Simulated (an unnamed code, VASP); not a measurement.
Two plane-wave programs on BiTe2N

```xyz
4
Lattice="-3.1184 3.1184 3.4267 3.1184 -3.1184 3.4267 3.1184 3.1184 -3.4267" Properties=species:S:1:pos:R:3 pbc="T T T"
Bi    0.0000    0.0000    3.4267
Te    0.0000    3.1184    1.7134
Te    3.1184    0.0000    1.7134
N     0.0000    0.0000    0.0000
```

Alike in both runs: task relaxation of cell and atoms; functional PBE; k mesh 4 × 4 × 4; occupations gaussian, width 0.1 eV; no spin polarisation.

|  | VASP | unnamed code |
| --- | --- | --- |
| version | VASP 6.6.1 | unnamed code |
| potentials or method | VASP PAW PBE potentials, release 64 (Bi_d, Te, N) | scalar-relativistic, plane waves, PAW |
| plane-wave cutoff (eV) | 600 | 420 |
| valence electrons in the cell | 32 | 52 |

|  | VASP | unnamed code | unnamed code less VASP |
| --- | --- | --- | --- |
| gap on the k mesh at the Fermi level, each at its own relaxed structure (eV) | none | none | - |
| relaxed volume (Å³/atom) | 25.00 | 25.02 | +0.022 |
| relaxed cell length with the largest relative difference (Å) | 5.064 | 5.066 | +0.0015 |
| energy change over the relaxation (meV/atom) | -372 | -368 | +3.9 |

A gap of «none» marks a metal or a gap that the smearing closes. The two sets of potentials don't hold the same shells in valence.

Caveats: the volume moved by over 15 % (VASP); spin-orbit coupling is left out, which moves the levels of the heavy elements.

How long it took:

|  | VASP | unnamed code |
| --- | --- | --- |
| wall time | not given | 25 s |
| run on | 1 core | 1 thread |
| processor | Intel Xeon 6975P-C (Granite Rapids) | Arm Neoverse V1 |
| launch command | `mpirun -np 1 vasp_std > vasp.out` | `dft run input.yaml --threads 1 --pin off --max-ram 2048MiB --backend cpu --events-out ev --progress --plain --runs-dir out` |

Each time is that of a single run on a shared host, so it is rough. The unnamed code's time covers its whole relaxation, of 7 steps. The unnamed code was a development build. These times show the scale of the cost.
